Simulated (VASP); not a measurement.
OSZICAR of a VASP run on TiC (rock salt):

**OSZICAR**
```
       N       E                     dE             d eps       ncg     rms          rms(c)
DAV:   1     0.124992524548E+03    0.12499E+03   -0.94421E+03  2496   0.182E+03
DAV:   2    -0.224462638999E+02   -0.14744E+03   -0.14083E+03  2588   0.420E+02
DAV:   3    -0.332597205667E+02   -0.10813E+02   -0.10357E+02  3280   0.106E+02
DAV:   4    -0.338717595699E+02   -0.61204E+00   -0.61092E+00  3360   0.236E+01
DAV:   5    -0.338905212337E+02   -0.18762E-01   -0.18759E-01  3344   0.376E+00    0.198E+01
DAV:   6    -0.245398916550E+02    0.93506E+01   -0.27088E+01  3184   0.854E+01    0.518E+00
DAV:   7    -0.248111588127E+02   -0.27127E+00   -0.37234E+00  2864   0.276E+01    0.459E+00
DAV:   8    -0.248306496035E+02   -0.19491E-01   -0.38485E-01  2844   0.775E+00    0.214E+00
DAV:   9    -0.248955085760E+02   -0.64859E-01   -0.10598E-01  2668   0.529E+00    0.143E+00
DAV:  10    -0.248666700373E+02    0.28839E-01   -0.10584E-01  3152   0.510E+00    0.440E-01
DAV:  11    -0.248608973376E+02    0.57727E-02   -0.72627E-03  3124   0.926E-01    0.121E-01
DAV:  12    -0.248640759425E+02   -0.31786E-02   -0.65082E-03  2516   0.973E-01    0.496E-02
DAV:  13    -0.248645937420E+02   -0.51780E-03   -0.66862E-04  2628   0.291E-01    0.423E-02
DAV:  14    -0.248645490708E+02    0.44671E-04   -0.12567E-04  3468   0.140E-01    0.136E-02
DAV:  15    -0.248645579513E+02   -0.88806E-05   -0.31893E-05  2844   0.604E-02    0.715E-03
DAV:  16    -0.248645574600E+02    0.49136E-06   -0.36379E-06  2824   0.214E-02    0.686E-03
DAV:  17    -0.248645560323E+02    0.14277E-05   -0.65208E-07  2660   0.137E-02    0.210E-03
DAV:  18    -0.248645561652E+02   -0.13290E-06   -0.69053E-07  3192   0.116E-02    0.830E-04
DAV:  19    -0.248645559056E+02    0.25961E-06   -0.34699E-08  1316   0.272E-03    0.294E-04
DAV:  20    -0.248645558905E+02    0.15125E-07   -0.48173E-09  1300   0.104E-03
   1 F= -.24241721E+02 E0= -.24241728E+02  d E =-.242417E+02
```

Which electronic solver shows in the log?

It is blocked Davidson (ALGO = Normal, or the opening steps of other solvers). The INCAR had ALGO = Normal.

Can the final energy be trusted as converged?

The run converged. It stopped with EDIFF = 1E-7, NELM = 100, NSW = 40 and EDIFFG = -0.01 after 1 ionic step (r2SCAN meta-GGA, plane waves, VASP's PBE PAW potentials (set 64)).

The compound is TiC in the rock salt structure. It was relaxed first under an external pressure of 5 GPa, and this run keeps that pressure (PSTRESS = 50). F and E0 in the last line therefore include the pV term: they are enthalpies, and lie above the energy of the last electronic step.
